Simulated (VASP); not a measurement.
Here is a VASP 6.6.1 calculation.

The input INCAR:

```
SYSTEM = MoN2
PREC = Accurate
ENCUT = 520
EDIFF = 1E-7
ISMEAR = 0
SIGMA = 0.02
LREAL = .FALSE.
LASPH = .TRUE.
NELM = 60
ALGO = Normal
ISIF = 3
LWAVE = .FALSE.
LCHARG = .FALSE.
GGA = PE
IVDW = 12
IBRION = 2
NSW = 80
EDIFFG = -0.002
```

KPOINTS

```
Automatic mesh
0
G
  6 6 6
  0 0 0
```

POSCAR

```
MoN2
1.0
    1.4270000000      0.8238788300      5.3126666700
   -1.4270000000      0.8238788300      5.3126666700
    0.0000000000     -1.6477576700      5.3126666700
Mo N
1 2
Direct
    1.0000000000      0.0000000000      0.0000000000
    0.2580000000      0.2580000000      0.2580000000
    0.4020000000      0.4020000000      0.4020000000
```

Potentials or basis: VASP PAW PBE potentials, release 64 (Mo_sv, N).

Launch:

```console
$ cat potpaw_PBE.64/Mo_sv/POTCAR potpaw_PBE.64/N/POTCAR > POTCAR
$ mpirun -np 1 vasp_std > vasp.out
```

Task: Predict the relaxed cell.

Result: a = 4.347 Å, b = 4.347 Å, c = 4.347 Å, α = 40.92°, β = 40.92°, γ = 40.92°.

Task: Estimate the relaxed volume.

Result: 10.60 Å³/atom.

Task: Predict the dispersion energy per atom.

Result: -0.301 eV.

Final structure:
```yaml
crystal:
  lattice:
    - [1.51933, 0.87719, 3.97679]
    - [-1.51933, 0.87719, 3.97679]
    - [0.00000, -1.75437, 3.97679]
  atoms:
    - { symbol: Mo, position: [0.00590, 0.00590, 0.00590] }
    - { symbol: N, position: [0.23829, 0.23829, 0.23829] }
    - { symbol: N, position: [0.41580, 0.41580, 0.41580] }
```

Caveat: the k mesh is coarse (spacing up to 0.43 Å⁻¹), so the values aren't converged; the volume moved by over 15 % at a fixed basis, so the end points are rough; pairwise dispersion overbinds metals, which lowers pressure and volume.

Timing: the PBE+D3(BJ) cell relaxation behind this (3 atoms in its input) took 14 min of wall time on one MPI rank of Intel Xeon 6975P-C (Granite Rapids). The host was shared with other jobs, which can slow a run.
